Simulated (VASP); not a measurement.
A convergence study with VASP on K2S (antifluorite): one setting is varied, all else stays as given below, so the limit is that of these other settings. Each run relaxes cell and ions from the cell shown.

```yaml
crystal:
  lattice:
    - [0.00000, 3.70500, 3.70500]
    - [3.70500, 0.00000, 3.70500]
    - [3.70500, 3.70500, 0.00000]
  atoms:
    - { symbol: K, position: [0.25000, 0.25000, 0.25000] }
    - { symbol: K, position: [0.75000, 0.75000, 0.75000] }
    - { symbol: S, position: [0.00000, 0.00000, 0.00000] }
```

Computed with PBE GGA, VASP's PBE PAW potentials (set 64) (plane waves; VASP). The tightest run used: 550 eV cut-off, 9×9×9 Γ-centred mesh, Gaussian smearing of 0.050 eV, potentials K_sv S.

Gaps are read on the run's mesh, which can miss a band edge.

Question: The settings run are 2×2×2 mesh; 3×3×3 mesh; 5×5×5 mesh; 6×6×6 mesh; 7×7×7 mesh; 8×8×8 mesh; 9×9×9 mesh. From which on does the relaxed volume stay within 0.1 Å³/atom of the tightest run?

Answer: From 3×3×3 mesh on: it is off by 0.003 there and by no more than 0.1 in any finer run, while 2×2×2 mesh is off by 0.116.
```json
[
 {"setting": "2×2×2 mesh", "relaxed volume (Å³/atom)": "34.828", "E (eV/atom)": "-3.1129", "gap on the mesh (eV)": "2.277", "irreducible k-points": "3", "difference judged (Å³/atom)": "0.116"},
 {"setting": "3×3×3 mesh", "relaxed volume (Å³/atom)": "34.709", "E (eV/atom)": "-3.1392", "gap on the mesh (eV)": "2.338", "irreducible k-points": "4", "difference judged (Å³/atom)": "0.003"},
 {"setting": "5×5×5 mesh", "relaxed volume (Å³/atom)": "34.728", "E (eV/atom)": "-3.1402", "gap on the mesh (eV)": "2.322", "irreducible k-points": "10", "difference judged (Å³/atom)": "0.016"},
 {"setting": "6×6×6 mesh", "relaxed volume (Å³/atom)": "34.710", "E (eV/atom)": "-3.1403", "gap on the mesh (eV)": "2.316", "irreducible k-points": "16", "difference judged (Å³/atom)": "0.001"},
 {"setting": "7×7×7 mesh", "relaxed volume (Å³/atom)": "34.714", "E (eV/atom)": "-3.1403", "gap on the mesh (eV)": "2.319", "irreducible k-points": "20", "difference judged (Å³/atom)": "0.002"},
 {"setting": "8×8×8 mesh", "relaxed volume (Å³/atom)": "34.730", "E (eV/atom)": "-3.1403", "gap on the mesh (eV)": "2.314", "irreducible k-points": "29", "difference judged (Å³/atom)": "0.018"},
 {"setting": "9×9×9 mesh", "relaxed volume (Å³/atom)": "34.712", "E (eV/atom)": "-3.1403", "gap on the mesh (eV)": "2.318", "irreducible k-points": "35", "difference judged (Å³/atom)": "0.000"}
]
```

The compound is K2S in the antifluorite structure.
